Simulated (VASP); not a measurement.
These are PBE GGA, VASP's PBE PAW potentials (set 64) (plane waves; VASP) values and carry that method's errors.

VASP ran on this input.

INCAR:
```
ALGO = Normal
EDIFF = 1E-6
EDIFFG = -0.02
ENCUT = 500
GGA = PE
IBRION = 2
ISIF = 3
ISMEAR = 0
LASPH = .TRUE.
LCHARG = .FALSE.
LMAXMIX = 4
LREAL = .FALSE.
LWAVE = .FALSE.
NELM = 100
NSW = 40
PREC = Accurate
PSTRESS = 300
SIGMA = 0.05
SYSTEM = PbSe
```

**POSCAR**
```
PbSe
1
   -0.0000000000     2.7942048072     2.7942048072
    2.7942048072     0.0000000000     2.7942048072
    2.7942048072     2.7942048072     0.0000000000
Pb Se
1 1
Direct
  0.0000000000   0.0000000000   0.0000000000
  0.5000000000   0.5000000000   0.5000000000
```

**KPOINTS**
```
Regular mesh
0
G
  8 8 8
```

POTCAR, in this order: Pb_d Se (PBE.64 set). Program: vasp_std.

What VASP printed:

File OUTCAR:
```
 ion  position               nearest neighbor table
   1  0.000  0.000  0.000-   2 2.79   2 2.79   2 2.79   2 2.79   2 2.79   2 2.79
   2  0.500  0.500  0.500-   1 2.79   1 2.79   1 2.79   1 2.79   1 2.79   1 2.79
  LATTYP: Found a face centered cubic cell.
 ALAT       =     5.5884096144
 Subroutine PRICEL returns:
 Original cell was already a primitive cell.
 Subroutine GETGRP returns: Found 48 space group operations
The static configuration has the point symmetry O_h .
The dynamic configuration has the point symmetry O_h .
 Subroutine INISYM returns: Found 48 space group operations
 Subroutine IBZKPT returns following result:
 Found     29 irreducible k-points:

 Following reciprocal coordinates:
            Coordinates               Weight
  0.000000  0.000000  0.000000      1.000000
  0.125000  0.000000  0.000000      8.000000
  0.250000  0.000000  0.000000      8.000000
  0.375000  0.000000  0.000000      8.000000
  0.500000  0.000000  0.000000      4.000000
  0.125000  0.125000  0.000000      6.000000
  0.250000  0.125000  0.000000     24.000000
  0.375000  0.125000  0.000000     24.000000
  0.500000  0.125000  0.000000     24.000000
 -0.375000  0.125000  0.000000     24.000000
 -0.250000  0.125000  0.000000     24.000000
 -0.125000  0.125000  0.000000     12.000000
  0.250000  0.250000  0.000000      6.000000
  0.375000  0.250000  0.000000     24.000000
  0.500000  0.250000  0.000000     24.000000
 -0.375000  0.250000  0.000000     24.000000
 -0.250000  0.250000  0.000000     12.000000
  0.375000  0.375000  0.000000      6.000000
  0.500000  0.375000  0.000000     24.000000
 -0.375000  0.375000  0.000000     12.000000
  0.500000  0.500000  0.000000      3.000000
  0.375000  0.250000  0.125000     24.000000
  0.500000  0.250000  0.125000     48.000000
 -0.375000  0.250000  0.125000     24.000000
  0.500000  0.375000  0.125000     24.000000
 -0.375000  0.375000  0.125000     48.000000
 -0.250000  0.375000  0.125000     24.000000
 -0.375000  0.500000  0.125000     12.000000
 -0.250000  0.500000  0.250000      6.000000
   k-points           NKPTS =     29   k-points in BZ     NKDIM =     29   number of bands    NBANDS=     14
   number of dos      NEDOS =    301   number of ions     NIONS =      2
   total plane-waves  NPLWV =  27000
   dimension x,y,z NGX =    30 NGY =   30 NGZ =   30
   dimension x,y,z NGXF=    60 NGYF=   60 NGZF=   60
   ions per type =               1   1
   PREC   = accura    normal or accurate (medium, high low for compatibility)
   ISTART =      0    job   : 0-new  1-cont  2-samecut
   ICHARG =      2    charge: 1-file 2-atom 10-const
   ISPIN  =      1    spin polarized calculation?
   LNONCOLLINEAR =      F non collinear calculations
   LSORBIT =      F    spin-orbit coupling
   INIWAV =      1    electr: 0-lowe 1-rand  2-diag
   ENCUT  =  500.0 eV  36.75 Ry    6.06 a.u.   7.20  7.20  7.20*2*pi/ulx,y,z
   NELM   =    100;   NELMIN=  2; NELMDL= -5     # of ELM steps
   EDIFF  = 0.1E-05   stopping-criterion for ELM
   LREAL  =      F    real-space projection
   NLSPLINE    = F    spline interpolate recip. space projectors
   LMAXMIX     =    4 max onsite mixed and CHGCAR
   VOSKOWN=      0    Vosko Wilk Nusair interpolation
   EDIFFG = -.2E-01   stopping-criterion for IOM
   NSW    =     40    number of steps for IOM
   NBLOCK =      1;   KBLOCK =     40    inner block; outer block
   IBRION =      2    ionic relax: 0-MD 1-quasi-New 2-CG
   NFREE  =      1    steps in history (QN), initial steepest desc. (CG)
   ISIF   =      3    stress and relaxation
   ISYM   =      2    0-nonsym 1-usesym 2-fastsym
   TEIN   =    0.0    initial temperature
   TEBEG  =    0.0;   TEEND  =   0.0 temperature during run
   SMASS  =  -3.00    Nose mass-parameter (am)
...
```

OSZICAR:
```
       N       E                     dE             d eps       ncg     rms          rms(c)
DAV:   1     0.161395441505E+03    0.16140E+03   -0.99063E+03   812   0.156E+03
DAV:   2     0.442149954279E+01   -0.15697E+03   -0.15404E+03   854   0.368E+02
DAV:   3    -0.698789488475E+01   -0.11409E+02   -0.11350E+02  1106   0.103E+02
DAV:   4    -0.721322096869E+01   -0.22533E+00   -0.22526E+00   862   0.163E+01
DAV:   5    -0.722101961718E+01   -0.77986E-02   -0.77986E-02  1152   0.311E+00    0.434E+00
DAV:   6    -0.705467164298E+01    0.16635E+00   -0.33615E-01  1244   0.656E+00    0.271E+00
DAV:   7    -0.704290197636E+01    0.11770E-01   -0.10975E-01  1088   0.241E+00    0.101E+00
DAV:   8    -0.704363924586E+01   -0.73727E-03   -0.10268E-02   998   0.150E+00    0.136E-01
DAV:   9    -0.704369465473E+01   -0.55409E-04   -0.68808E-04  1098   0.408E-01    0.789E-02
DAV:  10    -0.704369765229E+01   -0.29976E-05   -0.11037E-04  1080   0.135E-01    0.199E-02
DAV:  11    -0.704370235593E+01   -0.47036E-05   -0.38433E-05  1092   0.936E-02    0.226E-02
DAV:  12    -0.704370005394E+01    0.23020E-05   -0.32579E-06   920   0.162E-02    0.422E-03
DAV:  13    -0.704369990995E+01    0.14398E-06   -0.88462E-07   508   0.131E-02
   1 F= 0.11261744E+01 E0= 0.11261744E+01  d E =0.112617E+01
```

OUTCAR:
```
------------------------ aborting loop because EDIFF is reached ----------------------------------------
  FORCE on cell =-STRESS in cart. coord.  units (eV):
  Direction    XX          YY          ZZ          XY          YZ          ZX
  --------------------------------------------------------------------------------------
  Total        8.1559909      8.1559909      8.1559909      0.0000000     -0.0000000      0.0000000
  in kB      299.4901990    299.4901990    299.4901990      0.0000000     -0.0000000      0.0000000
  external PRESSURE =      -0.5098010 kB  Pullay stress =     300.0000000 kB
  volume of cell :       43.63
      direct lattice vectors                 reciprocal lattice vectors
     0.000000000  2.794204807  2.794204807    -0.178941786  0.178941786  0.178941786
     2.794204807  0.000000000  2.794204807     0.178941786 -0.178941786  0.178941786
     2.794204807  2.794204807  0.000000000     0.178941786  0.178941786 -0.178941786
  FREE ENERGIE OF THE ION-ELECTRON SYSTEM (eV)
  ---------------------------------------------------
  free  energy   TOTEN  =        -7.0436999100 eV

  energy  without entropy=       -7.0436999100  energy(sigma->0) =       -7.04369991
  enthalpy is  TOTEN    =         1.1261743867 eV   P V=        8.1698742967

 reached required accuracy - stopping structural energy minimisation
```
(Selected blocks of OUTCAR.)

The compound is PbSe in the rock salt structure. It was relaxed first under an external pressure of 30 GPa.
